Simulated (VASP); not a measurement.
OSZICAR of a VASP run on HfO₂ (space group P4_2/nmc):

File OSZICAR:
```
...
  Direction:   3
       N       E                     dE             d eps       ncg     rms          rms(c)
RMM:   1    -0.661045261657E+00   -0.66105E+00   -0.24758E+00  4382   0.492E+00
RMM:   2    -0.675992160301E+00   -0.14947E-01   -0.37274E-02  3892   0.889E-01    0.248E+00
RMM:   3    -0.659309976877E+00    0.16682E-01   -0.76615E-02  3691   0.150E+00    0.141E+00
RMM:   4    -0.672185208385E+00   -0.12875E-01   -0.12514E-02  3824   0.737E-01    0.519E-01
RMM:   5    -0.685618585930E+00   -0.13433E-01   -0.16142E-03  3938   0.268E-01    0.209E-01
RMM:   6    -0.691880613412E+00   -0.62620E-02   -0.38618E-04  3649   0.133E-01    0.490E-02
RMM:   7    -0.692804068303E+00   -0.92345E-03   -0.20358E-04  3700   0.587E-02    0.233E-02
RMM:   8    -0.692723206784E+00    0.80862E-04    0.20312E-07  3816   0.180E-02    0.634E-03
RMM:   9    -0.692710550868E+00    0.12656E-04    0.49225E-06  3905   0.479E-03    0.284E-03
RMM:  10    -0.692765958901E+00   -0.55408E-04    0.21676E-07  3968   0.176E-03    0.183E-03
RMM:  11    -0.692743590099E+00    0.22369E-04    0.12372E-06  3721   0.103E-03    0.650E-04
RMM:  12    -0.692744841640E+00   -0.12515E-05    0.76904E-07  3399   0.213E-04    0.448E-04
RMM:  13    -0.692746485879E+00   -0.16442E-05   -0.40545E-07  3404   0.228E-04    0.512E-05
RMM:  14    -0.692746542708E+00   -0.56829E-07    0.84013E-08  1505   0.689E-05    0.486E-05
RMM:  15    -0.692746497463E+00    0.45245E-07   -0.34746E-07  1090   0.618E-05    0.569E-06
 Linear response DOF=           5
 Linear response progress:
  Degree of freedom:   1/  5
       N       E                     dE             d eps       ncg     rms          rms(c)
RMM:   1    -0.236983843761E+00   -0.23698E+00    0.24601E+00  6664   0.940E+00
RMM:   2    -0.229052262820E+00    0.79316E-02   -0.43104E-02  8207   0.117E+00    0.126E+00
RMM:   3    -0.228582000123E+00    0.47026E-03   -0.15572E-03  9208   0.185E-01    0.771E-01
RMM:   4    -0.227608074490E+00    0.97393E-03   -0.37323E-04 10410   0.110E-01    0.108E-01
RMM:   5    -0.227513647548E+00    0.94427E-04   -0.27534E-05 10889   0.260E-02    0.204E-02
RMM:   6    -0.227535974839E+00   -0.22327E-04   -0.23288E-06 10526   0.130E-02    0.176E-02
RMM:   7    -0.227531938949E+00    0.40359E-05   -0.41341E-06 11189   0.374E-03    0.799E-03
RMM:   8    -0.227527905397E+00    0.40336E-05   -0.22875E-06 10746   0.159E-03    0.203E-04
RMM:   9    -0.227528180418E+00   -0.27502E-06   -0.30114E-07 11289   0.584E-04    0.550E-04
RMM:  10    -0.227528317728E+00   -0.13731E-06   -0.25115E-07 12108   0.271E-04    0.299E-04
RMM:  11    -0.227528448229E+00   -0.13050E-06    0.24165E-07 11157   0.154E-04    0.347E-05
RMM:  12    -0.227528530724E+00   -0.82495E-07   -0.16180E-07 11156   0.875E-05    0.871E-05
RMM:  13    -0.227528540379E+00   -0.96546E-08    0.94913E-08 11375   0.498E-05    0.399E-05
 Linear response progress:
  Degree of freedom:   2/  5
       N       E                     dE             d eps       ncg     rms          rms(c)
RMM:   1    -0.260162026213E+00   -0.26016E+00    0.23170E+00  5029   0.919E+00
RMM:   2    -0.249962381120E+00    0.10200E-01   -0.48359E-02  5882   0.125E+00    0.103E+00
RMM:   3    -0.249228812235E+00    0.73357E-03   -0.38351E-03  7089   0.254E-01    0.686E-01
RMM:   4    -0.248096121458E+00    0.11327E-02   -0.12311E-03  6499   0.218E-01    0.131E-01
RMM:   5    -0.248022769547E+00    0.73352E-04   -0.24254E-04  7987   0.586E-02    0.395E-02
RMM:   6    -0.248091354860E+00   -0.68585E-04   -0.29381E-05  7074   0.283E-02    0.231E-02
RMM:   7    -0.248102888101E+00   -0.11533E-04   -0.11973E-05  8005   0.771E-03    0.189E-02
RMM:   8    -0.248112622372E+00   -0.97343E-05   -0.13492E-05  6498   0.533E-03    0.132E-02
RMM:   9    -0.248107619061E+00    0.50033E-05   -0.15280E-05  6645   0.252E-03    0.173E-03
RMM:  10    -0.248108224662E+00   -0.60560E-06   -0.75084E-06  8195   0.614E-04    0.160E-03
RMM:  11    -0.248108387208E+00   -0.16255E-06   -0.60433E-06  7848   0.244E-04    0.154E-03
RMM:  12    -0.248110316960E+00   -0.19298E-05   -0.28226E-06  6571   0.496E-04    0.558E-04
RMM:  13    -0.248110146523E+00    0.17044E-06   -0.19274E-06  7762   0.128E-04    0.442E-04
RMM:  14    -0.248109821320E+00    0.32520E-06   -0.87039E-07  6541   0.161E-04    0.168E-04
RMM:  15    -0.248109681669E+00    0.13965E-06   -0.34551E-07  7158   0.834E-05    0.190E-05
RMM:  16    -0.248109655973E+00    0.25695E-07   -0.74123E-08  8464   0.296E-05    0.249E-05
RMM:  17    -0.248109664063E+00   -0.80901E-08   -0.46164E-08  7807   0.115E-05    0.189E-05
 Linear response progress:
  Degree of freedom:   3/  5
       N       E                     dE             d eps       ncg     rms          rms(c)
RMM:   1    -0.378684138914E+00   -0.37868E+00    0.32453E-01 11211   0.357E+00
RMM:   2    -0.368292810677E+00    0.10391E-01   -0.32972E-02  8704   0.708E-01    0.135E+00
RMM:   3    -0.370563415945E+00   -0.22706E-02   -0.30361E-03  8727   0.249E-01    0.724E-01
RMM:   4    -0.373044689839E+00   -0.24813E-02   -0.90798E-04  8041   0.177E-01    0.939E-02
RMM:   5    -0.373246097381E+00   -0.20141E-03   -0.12264E-04  9327   0.415E-02    0.270E-02
RMM:   6    -0.373072242430E+00    0.17385E-03   -0.11268E-05  8692   0.177E-02    0.110E-02
RMM:   7    -0.373057792096E+00    0.14450E-04   -0.65352E-07  9006   0.429E-03    0.779E-03
RMM:   8    -0.373043593272E+00    0.14199E-04   -0.79231E-08  8747   0.206E-03    0.226E-03
RMM:   9    -0.373044489981E+00   -0.89671E-06   -0.18073E-07  9403   0.516E-04    0.150E-03
RMM:  10    -0.373045457536E+00   -0.96756E-06   -0.13471E-07  9027   0.197E-04    0.381E-04
RMM:  11    -0.373044438548E+00    0.10190E-05   -0.45200E-08  8616   0.126E-04    0.518E-05
RMM:  12    -0.373044532934E+00   -0.94386E-07   -0.16010E-07  9791   0.272E-05    0.906E-06
RMM:  13    -0.373044557862E+00   -0.24928E-07   -0.76137E-08  8850   0.854E-06    0.385E-06
RMM:  14    -0.373044574889E+00   -0.17028E-07   -0.26017E-08  7511   0.445E-06    0.198E-06
RMM:  15    -0.373044571498E+00    0.33915E-08   -0.64227E-09  4346   0.295E-06    0.326E-07
 Linear response progress:
  Degree of freedom:   4/  5
       N       E                     dE             d eps       ncg     rms          rms(c)
RMM:   1    -0.374429047519E+00   -0.37443E+00    0.23328E-01 10703   0.325E+00
RMM:   2    -0.364532975447E+00    0.98961E-02   -0.24107E-02  8417   0.612E-01    0.502E-01
RMM:   3    -0.366535904173E+00   -0.20029E-02   -0.23005E-03  8535   0.209E-01    0.294E-01
RMM:   4    -0.368745334622E+00   -0.22094E-02   -0.82403E-04  8015   0.156E-01    0.505E-02
RMM:   5    -0.368785443592E+00   -0.40109E-04   -0.10084E-04  9330   0.369E-02    0.240E-02
RMM:   6    -0.368702505805E+00    0.82938E-04   -0.41075E-06  8773   0.100E-02    0.134E-02
RMM:   7    -0.368685820572E+00    0.16685E-04   -0.39978E-07  8964   0.470E-03    0.491E-03
RMM:   8    -0.368674665902E+00    0.11155E-04    0.23271E-08  9080   0.128E-03    0.289E-03
RMM:   9    -0.368675577333E+00   -0.91143E-06    0.88869E-10  8998   0.854E-04    0.541E-04
RMM:  10    -0.368673151610E+00    0.24257E-05   -0.34737E-08  8963   0.224E-04    0.124E-04
RMM:  11    -0.368673456716E+00   -0.30511E-06   -0.13915E-07  8911   0.597E-05    0.456E-05
RMM:  12    -0.368673238404E+00    0.21831E-06   -0.39369E-09  8797   0.394E-05    0.249E-05
RMM:  13    -0.368673221761E+00    0.16644E-07   -0.49104E-08  9502   0.106E-05    0.294E-06
RMM:  14    -0.368673232023E+00   -0.10263E-07   -0.21669E-08  7699   0.542E-06    0.213E-06
RMM:  15    -0.368673232121E+00   -0.97972E-10   -0.87754E-09  5025   0.310E-06    0.145E-06
 Linear response progress:
  Degree of freedom:   5/  5
       N       E                     dE             d eps       ncg     rms          rms(c)
RMM:   1    -0.386341748939E+00   -0.38634E+00    0.25865E-01  7771   0.336E+00
RMM:   2    -0.374838356995E+00    0.11503E-01   -0.30393E-02  6264   0.712E-01    0.109E+00
RMM:   3    -0.376651977671E+00   -0.18136E-02   -0.28809E-03  6189   0.230E-01    0.601E-01
RMM:   4    -0.378823188076E+00   -0.21712E-02   -0.15209E-03  6244   0.180E-01    0.958E-02
RMM:   5    -0.378806486350E+00    0.16702E-04   -0.12393E-04  6391   0.415E-02    0.326E-02
RMM:   6    -0.378756129707E+00    0.50357E-04   -0.24901E-05  6573   0.171E-02    0.143E-02
RMM:   7    -0.378773120179E+00   -0.16990E-04   -0.11212E-06  6473   0.493E-03    0.720E-03
RMM:   8    -0.378749333025E+00    0.23787E-04    0.16965E-06  6331   0.354E-03    0.152E-03
RMM:   9    -0.378751346889E+00   -0.20139E-05    0.30175E-07  6273   0.649E-04    0.119E-03
RMM:  10    -0.378755725751E+00   -0.43789E-05   -0.60176E-07  6618   0.847E-04    0.678E-04
RMM:  11    -0.378755613632E+00    0.11212E-06    0.89135E-07  6423   0.310E-04    0.192E-04
RMM:  12    -0.378755476885E+00    0.13675E-06    0.33771E-07  6817   0.147E-04    0.314E-05
RMM:  13    -0.378755424677E+00    0.52209E-07    0.31244E-08  6782   0.443E-05    0.362E-05
RMM:  14    -0.378755437322E+00   -0.12646E-07    0.24109E-08  6535   0.197E-05    0.205E-05
RMM:  15    -0.378755459873E+00   -0.22551E-07   -0.11367E-08  6910   0.134E-05    0.409E-06
RMM:  16    -0.378755457768E+00    0.21052E-08    0.63231E-09  6263   0.751E-06    0.185E-06
 Linear response finished
```

**Question.** Which electronic solver shows in the log?

**Answer.** It is RMM-DIIS. This part of the log is the linear response, where VASP prints RMM lines even though the INCAR had ALGO = Normal (blocked Davidson for the ground state). So these lines don't tell which ALGO was set.

**Question.** Did the run's self-consistent loops converge? (The energies in this part of the log belong to the linear response and are not total energies.)

**Answer.** Not all of them to the set threshold, though the calculation finished. The loops for the atomic displacements end with energy changes below EDIFF = 1E-8, but the field loop for direction 3 stops at a change of 0.45245E-07, above it. None of the loops shown reached the limit NELM = 100 (PBE GGA, plane waves, VASP's PBE PAW potentials (set 64)).

The structure comes from a computed database's HfO2 entry; how it stands against other phases isn't given here. The cell was not relaxed at this level. The run is one of a series of settings (EDIFF = 1E-8, IBRION = 8, LEPSILON = .TRUE., NSW = 1 against the base run), some of them coarse on purpose.
